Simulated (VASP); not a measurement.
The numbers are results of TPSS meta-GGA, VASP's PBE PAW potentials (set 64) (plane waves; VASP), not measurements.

A VASP calculation is set up with these files.

File KPOINTS_OPT:
```
k-points along high-symmetry lines
6
Line-mode
Reciprocal
  0.000000   0.000000   0.000000 ! GAMMA
 -0.000000   0.500000   0.000000 ! M

 -0.000000   0.500000   0.000000 ! M
 -0.333333   0.666667   0.000000 ! K

 -0.333333   0.666667   0.000000 ! K
  0.000000   0.000000   0.000000 ! GAMMA

  0.000000   0.000000   0.000000 ! GAMMA
  0.000000   0.000000   0.500000 ! A

  0.000000   0.000000   0.500000 ! A
 -0.000000   0.500000   0.500000 ! L

 -0.000000   0.500000   0.500000 ! L
 -0.333333   0.666667   0.500000 ! H

 -0.333333   0.666667   0.500000 ! H
  0.000000   0.000000   0.500000 ! A

 -0.000000   0.500000   0.500000 ! L
 -0.000000   0.500000   0.000000 ! M

 -0.333333   0.666667   0.500000 ! H
 -0.333333   0.666667   0.000000 ! K
```

INCAR:
```
! general
SYSTEM  = MnSb
PREC    = Accurate
ENCUT   = 520   ! plane-wave cut-off (eV)
LREAL   = .FALSE.
LASPH   = .TRUE.   ! aspherical one-centre terms

! electronic loop
EDIFF   = 1E-7
NELM    = 100   ! most electronic steps
ALGO    = Normal   ! blocked Davidson
LMAXMIX = 4   ! l cut-off of mixed one-centre charges
LMIXTAU = .TRUE.

! smearing
ISMEAR  = -5

! functional
METAGGA = TPSS

! spin
ISPIN   = 2   ! spin-polarised
MAGMOM  = 3.3 3.3 -0.1 -0.1

! ions
ISIF    = 2   ! forces and stress, cell fixed

! output
LWAVE   = .FALSE.
LCHARG  = .FALSE.
LORBIT  = 11   ! lm-projected
NEDOS   = 601   ! DOS grid

! other
LEFG    = .TRUE.
```

**KPOINTS**
```
Regular mesh
0
G
10 10 6
```

### POSCAR
```
MnSb
1
    2.0322604735    -3.5199784725    -0.0000000000
    2.0322604735     3.5199784725     0.0000000000
   -0.0000000000     0.0000000000     5.5614071441
Mn Sb
2 2
Direct
  0.0000000000   1.0000000000   0.5000000000
  0.0000000000   1.0000000000   0.0000000000
  0.3333330000   0.6666670000   0.2500000000
  0.6666670000   0.3333330000   0.7500000000
```

POTCAR, in this order: Mn_pv Sb (PBE.64 set). Program: vasp_std.

Output

OSZICAR:
```
       N       E                     dE             d eps       ncg     rms          rms(c)
DAV:   1     0.345021311624E+03    0.34502E+03   -0.21482E+04  5816   0.171E+03
DAV:   2    -0.153361400969E+02   -0.36036E+03   -0.34847E+03  5907   0.474E+02
DAV:   3    -0.378515071140E+02   -0.22515E+02   -0.21616E+02  7221   0.137E+02
DAV:   4    -0.384972899175E+02   -0.64578E+00   -0.64140E+00  6569   0.218E+01
DAV:   5    -0.385123910353E+02   -0.15101E-01   -0.15069E-01  7224   0.372E+00    0.112E+01
DAV:   6    -0.671947665141E+02   -0.28682E+02   -0.84070E+01  5604   0.108E+02    0.102E+01
DAV:   7    -0.555415045304E+02    0.11653E+02   -0.25337E+01  5787   0.435E+01    0.718E+00
DAV:   8    -0.574746610875E+02   -0.19332E+01   -0.48209E+00  5649   0.237E+01    0.327E+00
DAV:   9    -0.574640513044E+02    0.10610E-01   -0.17571E-01  6402   0.341E+00    0.190E+00
DAV:  10    -0.574764309639E+02   -0.12380E-01   -0.84938E-02  6132   0.269E+00    0.144E+00
DAV:  11    -0.574721617461E+02    0.42692E-02   -0.43084E-02  5961   0.218E+00    0.787E-01
DAV:  12    -0.574710271706E+02    0.11346E-02   -0.45810E-03  5873   0.688E-01    0.499E-01
DAV:  13    -0.574703589807E+02    0.66819E-03   -0.12567E-03  6286   0.351E-01    0.328E-01
DAV:  14    -0.574696450119E+02    0.71397E-03   -0.25279E-03  6068   0.503E-01    0.746E-02
DAV:  15    -0.574696314357E+02    0.13576E-04   -0.11055E-04  6268   0.891E-02    0.433E-02
DAV:  16    -0.574696082890E+02    0.23147E-04   -0.26067E-05  5979   0.391E-02    0.233E-02
DAV:  17    -0.574696040359E+02    0.42531E-05   -0.18596E-05  6200   0.429E-02    0.116E-02
DAV:  18    -0.574696072612E+02   -0.32253E-05   -0.22355E-06  6003   0.139E-02    0.372E-03
DAV:  19    -0.574696077308E+02   -0.46959E-06   -0.17826E-07  4432   0.381E-03    0.167E-03
DAV:  20    -0.574696084182E+02   -0.68740E-06   -0.20807E-08  2864   0.147E-03    0.739E-04
DAV:  21    -0.574696087828E+02   -0.36457E-06   -0.15936E-08  2846   0.135E-03    0.140E-04
DAV:  22    -0.574696088462E+02   -0.63402E-07   -0.33146E-09  2847   0.609E-04
   1 F= -.57469609E+02 E0= -.57469609E+02  d E =0.000000E+00  mag=     6.4432
       N       E                     dE             ncg
```

File OUTCAR:
```
------------------------ aborting loop because EDIFF is reached ----------------------------------------
  FORCE on cell =-STRESS in cart. coord.  units (eV):
  Direction    XX          YY          ZZ          XY          YZ          ZX
  --------------------------------------------------------------------------------------
  Total        0.0785255      0.0785255      0.0815461      0.0000000      0.0000000      0.0000000
  in kB        1.5812024      1.5812024      1.6420246      0.0000000      0.0000000      0.0000000
  external PRESSURE =       1.6014765 kB  Pullay stress =       0.0000000 kB
  volume of cell :       79.57
      direct lattice vectors                 reciprocal lattice vectors
     2.032260474 -3.519978473  0.000000000     0.246031454 -0.142046323  0.000000000
     2.032260474  3.519978473  0.000000000     0.246031454  0.142046323  0.000000000
     0.000000000  0.000000000  5.561407144     0.000000000  0.000000000  0.179810608
 POSITION                                       TOTAL-FORCE (eV/Angst)
 -----------------------------------------------------------------------------------
      0.00000      0.00000      2.78070        -0.000000     -0.000000      0.000000
      0.00000      0.00000      0.00000        -0.000000     -0.000000      0.000000
      2.03226      1.17333      1.39035         0.000000     -0.000000     -0.000000
      2.03226     -1.17333      4.17106        -0.000000      0.000000     -0.000000
 -----------------------------------------------------------------------------------
    total drift:                                0.000000      0.000000      0.000000
  FREE ENERGIE OF THE ION-ELECTRON SYSTEM (eV)
  ---------------------------------------------------
  free  energy   TOTEN  =       -57.4696088462 eV

  energy  without entropy=      -57.4696088462  energy(sigma->0) =      -57.46960885

 total charge

# of ion       s       p       d       tot
------------------------------------------
    1        0.278   6.237   5.115  11.630
    2        0.278   6.237   5.115  11.630
    3        1.123   1.299   0.049   2.471
    4        1.123   1.299   0.049   2.471
--------------------------------------------------
tot          2.803  15.071  10.328  28.202

 magnetization (x)

# of ion       s       p       d       tot
------------------------------------------
    1        0.025   0.029   3.227   3.281
    2        0.025   0.029   3.227   3.281
    3        0.004  -0.144   0.007  -0.134
    4        0.004  -0.144   0.007  -0.134
--------------------------------------------------
tot          0.057  -0.230   6.468   6.295

 Electric field gradients after diagonalization (V/A^2)
 (convention: |V_zz| > |V_xx| > |V_yy|)
----------------------------------------------------------------------
 ion       V_xx      V_yy      V_zz     asymmetry (V_yy - V_xx)/ V_zz
----------------------------------------------------------------------
   1      24.550    24.546   -49.096       0.000
   2      24.550    24.546   -49.096       0.000
   3     -25.378   -25.377    50.755       0.000
   4     -25.378   -25.377    50.755       0.000
```
(Selected blocks of OUTCAR.)

For a metal the tetrahedron method with Blöchl corrections gives inexact stress and forces.

The compound is MnSb in the NiAs type structure. It was relaxed first, which changed the volume by -7 %.
